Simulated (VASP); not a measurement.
A run of VASP 6.6.1 is set up as follows.

Contents of INCAR:

```
  PREC = Accurate
  ENCUT = 520
  EDIFF = 1E-6
  ISMEAR = -1
  SIGMA = 0.05
  LREAL = Auto
  LASPH = True
  NELM = 100
  ALGO = Fast
  ISIF = 2
  LWAVE = False
  LCHARG = False
  GGA = PS
  NBANDS = 68
```

File KPOINTS:

```
Automatic mesh
0
Gamma
  5 2 1
```

Contents of POSCAR:

```
SiAuO2
1.0
   -2.8925760000      0.0000000000      0.0000000000
    0.1404000000     12.4145530000      0.0000000000
    0.0000000000      0.0000000000    -14.2246410000
O Si Au
8 4 4
Direct
    0.8676594285      0.9393150925      0.9606540510
    0.3232443622      0.9370575807      0.8134667863
    0.7304718199      0.4361627841      0.8467885411
    0.2628779165      0.4471891175      0.6844037048
    0.7341510838      0.5699986137      0.9741261660
    0.2529863298      0.5725511825      0.8012079883
    0.7159705719      0.0840263036      0.8647687488
    0.2680944837      0.0520631713      0.6792826617
    0.3446256682      0.9909112314      0.9220343768
    0.7805181240      0.9961181848      0.7209443107
    0.2457874205      0.5015441152      0.9166135019
    0.7577089691      0.4992576857      0.7384324849
    0.7736758661      0.7433777922      0.9658779438
    0.2425459533      0.7660085707      0.7826547608
    0.6960692185      0.2577429892      0.8568289351
    0.2887025256      0.2410541080      0.6768463260
```

Potentials or basis: VASP PAW PBE potentials, release 64 (O, Si, Au).

Launch:

```bash
$ cat potpaw_PBE.64/O/POTCAR potpaw_PBE.64/Si/POTCAR potpaw_PBE.64/Au/POTCAR > POTCAR
$ mpirun -np 1 vasp_std > vasp.out
```

**Question.** Predict the band gap on the k mesh.

**Answer.** None (metal or under the smearing width).

**Question.** Predict the largest force.

**Answer.** 4.101 eV/Å.

Forces on the atoms (eV/Å):
```
O    1.745 -1.057 -3.092
O    0.030 -0.517  1.493
O   -0.413 -1.946 -1.136
O    0.328  0.308  0.655
O   -0.181 -1.929  1.214
O    0.356  1.338 -0.434
O   -0.257  1.927 -0.478
O   -0.576  0.246  0.875
Si  -2.161  1.330  3.222
Si   1.178 -1.300 -2.471
Si   0.135  1.968 -0.333
Si  -0.194 -0.176  0.077
Au  -0.022  0.419  0.342
Au   0.122 -0.636  0.096
Au  -0.199 -0.596  0.204
Au   0.108  0.621 -0.234
```

Caveat: the k mesh is coarse (spacing up to 0.43 Å⁻¹), so the values aren't converged; the PAW data sets were made with another functional, which shifts forces and pressure a little. Spin-orbit coupling is left out, which matters for the levels of Au.

Run time: the PBEsol single point behind this (16 atoms in its input) needed 3.7 min (wall time) on one MPI rank of Intel Xeon 6975P-C (Granite Rapids). The host was shared with other jobs, which can slow a run.
